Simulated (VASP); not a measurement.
Output of a VASP run:

### OUTCAR
```
 ion  position               nearest neighbor table
   1  0.000  0.000  0.000-   2 3.03   2 3.03   2 3.03   2 3.03   2 3.03   2 3.03
   2  0.500  0.500  0.500-   1 3.03   1 3.03   1 3.03   1 3.03   1 3.03   1 3.03
  LATTYP: Found a face centered cubic cell.
 ALAT       =     6.0653274160
 Subroutine PRICEL returns:
 Original cell was already a primitive cell.
 Subroutine GETGRP returns: Found 48 space group operations
The static configuration has the point symmetry O_h .
The dynamic configuration has the point symmetry O_h .
 Subroutine INISYM returns: Found 48 space group operations
 Subroutine IBZKPT returns following result:
 Found     29 irreducible k-points:

 Following reciprocal coordinates:
            Coordinates               Weight
  0.000000  0.000000  0.000000      1.000000
  0.125000  0.000000  0.000000      8.000000
  0.250000  0.000000  0.000000      8.000000
  0.375000  0.000000  0.000000      8.000000
  0.500000  0.000000  0.000000      4.000000
  0.125000  0.125000  0.000000      6.000000
  0.250000  0.125000  0.000000     24.000000
  0.375000  0.125000  0.000000     24.000000
  0.500000  0.125000  0.000000     24.000000
 -0.375000  0.125000  0.000000     24.000000
 -0.250000  0.125000  0.000000     24.000000
 -0.125000  0.125000  0.000000     12.000000
  0.250000  0.250000  0.000000      6.000000
  0.375000  0.250000  0.000000     24.000000
  0.500000  0.250000  0.000000     24.000000
 -0.375000  0.250000  0.000000     24.000000
 -0.250000  0.250000  0.000000     12.000000
  0.375000  0.375000  0.000000      6.000000
  0.500000  0.375000  0.000000     24.000000
 -0.375000  0.375000  0.000000     12.000000
  0.500000  0.500000  0.000000      3.000000
  0.375000  0.250000  0.125000     24.000000
  0.500000  0.250000  0.125000     48.000000
 -0.375000  0.250000  0.125000     24.000000
  0.500000  0.375000  0.125000     24.000000
 -0.375000  0.375000  0.125000     48.000000
 -0.250000  0.375000  0.125000     24.000000
 -0.375000  0.500000  0.125000     12.000000
 -0.250000  0.500000  0.250000      6.000000
   k-points           NKPTS =     29   k-points in BZ     NKDIM =     29   number of bands    NBANDS=     11
   number of dos      NEDOS =    301   number of ions     NIONS =      2
   total plane-waves  NPLWV =  32768
   dimension x,y,z NGX =    32 NGY =   32 NGZ =   32
   dimension x,y,z NGXF=    64 NGYF=   64 NGZF=   64
   ions per type =               1   1
   PREC   = accura    normal or accurate (medium, high low for compatibility)
   ISTART =      0    job   : 0-new  1-cont  2-samecut
   ICHARG =      2    charge: 1-file 2-atom 10-const
   ISPIN  =      1    spin polarized calculation?
   LNONCOLLINEAR =      F non collinear calculations
   LSORBIT =      F    spin-orbit coupling
   INIWAV =      1    electr: 0-lowe 1-rand  2-diag
   ENCUT  =  480.0 eV  35.28 Ry    5.94 a.u.   7.66  7.66  7.66*2*pi/ulx,y,z
   NELM   =    100;   NELMIN=  2; NELMDL= -5     # of ELM steps
   EDIFF  = 0.1E-06   stopping-criterion for ELM
   LREAL  =      F    real-space projection
   NLSPLINE    = F    spline interpolate recip. space projectors
   LMAXMIX     =    6 max onsite mixed and CHGCAR
   VOSKOWN=      0    Vosko Wilk Nusair interpolation
   EDIFFG = -.1E-01   stopping-criterion for IOM
   NSW    =     30    number of steps for IOM
   NBLOCK =      1;   KBLOCK =     30    inner block; outer block
   IBRION =      2    ionic relax: 0-MD 1-quasi-New 2-CG
   NFREE  =      1    steps in history (QN), initial steepest desc. (CG)
   ISIF   =      2    stress and relaxation
   ISYM   =      2    0-nonsym 1-usesym 2-fastsym
   TEIN   =    0.0    initial temperature
   TEBEG  =    0.0;   TEEND  =   0.0 temperature during run
   SMASS  =  -3.00    Nose mass-parameter (am)
   PSTRESS=    0.0 pullay stress
   NELECT =      14.0000    total number of electrons
   EFERMI =   0.00;   METHOD = LEGACY
   ISMEAR =     0;   SIGMA  =   0.05  broadening in eV -4-tet -1-fermi 0-gaus
   IALGO  =     38    algorithm
...
```

File OSZICAR:
```
       N       E                     dE             d eps       ncg     rms          rms(c)
DAV:   1     0.650718648092E+02    0.65072E+02   -0.56381E+03   654   0.104E+03
DAV:   2    -0.464881864124E+01   -0.69721E+02   -0.65509E+02   940   0.273E+02
DAV:   3    -0.105254135183E+02   -0.58766E+01   -0.57914E+01  1043   0.620E+01
DAV:   4    -0.106105725288E+02   -0.85159E-01   -0.84912E-01  1004   0.633E+00
DAV:   5    -0.106117496366E+02   -0.11771E-02   -0.11765E-02  1019   0.653E-01    0.135E+01
DAV:   6    -0.104682916772E+02    0.14346E+00   -0.36927E-01  1020   0.351E+00    0.876E+00
DAV:   7    -0.104749674161E+02   -0.66757E-02   -0.16125E-01  1086   0.257E+00    0.136E+00
DAV:   8    -0.104708370177E+02    0.41304E-02   -0.26764E-02  1011   0.108E+00    0.865E-02
DAV:   9    -0.104709677583E+02   -0.13074E-03   -0.62739E-04   820   0.214E-01    0.669E-02
DAV:  10    -0.104710263905E+02   -0.58632E-04   -0.79375E-05  1027   0.764E-02    0.414E-02
DAV:  11    -0.104710265855E+02   -0.19501E-06   -0.17066E-05  1025   0.253E-02    0.118E-02
DAV:  12    -0.104710264137E+02    0.17179E-06   -0.11259E-06  1065   0.942E-03    0.618E-04
DAV:  13    -0.104710264455E+02   -0.31811E-07   -0.32999E-08   535   0.177E-03
   1 F= -.10471026E+02 E0= -.10471026E+02  d E =-.104710E+02
```

**OUTCAR**
```
------------------------ aborting loop because EDIFF is reached ----------------------------------------
  FORCE on cell =-STRESS in cart. coord.  units (eV):
  Direction    XX          YY          ZZ          XY          YZ          ZX
  --------------------------------------------------------------------------------------
  Total       -0.5252881     -0.5252881     -0.5252881     -0.0000000      0.0000000     -0.0000000
  in kB      -15.0870855    -15.0870855    -15.0870855     -0.0000000      0.0000000     -0.0000000
  external PRESSURE =     -15.0870855 kB  Pullay stress =       0.0000000 kB
  volume of cell :       55.78
      direct lattice vectors                 reciprocal lattice vectors
     0.000000000  3.032663708  3.032663708    -0.164871561  0.164871561  0.164871561
     3.032663708  0.000000000  3.032663708     0.164871561 -0.164871561  0.164871561
     3.032663708  3.032663708  0.000000000     0.164871561  0.164871561 -0.164871561
  FREE ENERGIE OF THE ION-ELECTRON SYSTEM (eV)
  ---------------------------------------------------
  free  energy   TOTEN  =       -10.4710264455 eV

  energy  without entropy=      -10.4710264455  energy(sigma->0) =      -10.47102645

 reached required accuracy - stopping structural energy minimisation
```
(Selected blocks of OUTCAR.)

### POSCAR
```
EuSe
1
    0.0000000000     3.0326637080     3.0326637080
    3.0326637080     0.0000000000     3.0326637080
    3.0326637080     3.0326637080     0.0000000000
Eu Se
1 1
Direct
  0.0000000000   0.0000000000   0.0000000000
  0.5000000000   0.5000000000   0.5000000000
```

Q: Write an INCAR and KPOINTS that could have produced this output.

A: One answer among several that fit: the input of the run itself, PBEsol GGA, plane waves, VASP's PBE PAW potentials (set 64).

File KPOINTS:
```
Automatic mesh
0
Gamma
8 8 8
0 0 0
```

INCAR:
```
# general
SYSTEM  = EuSe
PREC    = Accurate
ENCUT   = 480
LREAL   = .FALSE.
LASPH   = .TRUE.

# electronic loop
EDIFF   = 1E-7
NELM    = 100
ALGO    = Normal
LMAXMIX = 6

# smearing
ISMEAR  = 0
SIGMA   = 0.05

# functional
GGA     = PS

# ions
IBRION  = 2
NSW     = 30
ISIF    = 2
EDIFFG  = -0.01

# output
LWAVE   = .FALSE.
LCHARG  = .FALSE.
```

POTCAR, in this order: Eu_2 Se (PBE.64 set). Program: vasp_std.

The 4f electrons are frozen in the core of the lanthanide potential, so 4f levels, which can set the real gap, and their magnetism are missing.

The structure comes from a computed database's EuSe entry (Fm-3m); how it stands against other phases isn't given here. This cell was strained or had an atom moved on purpose.
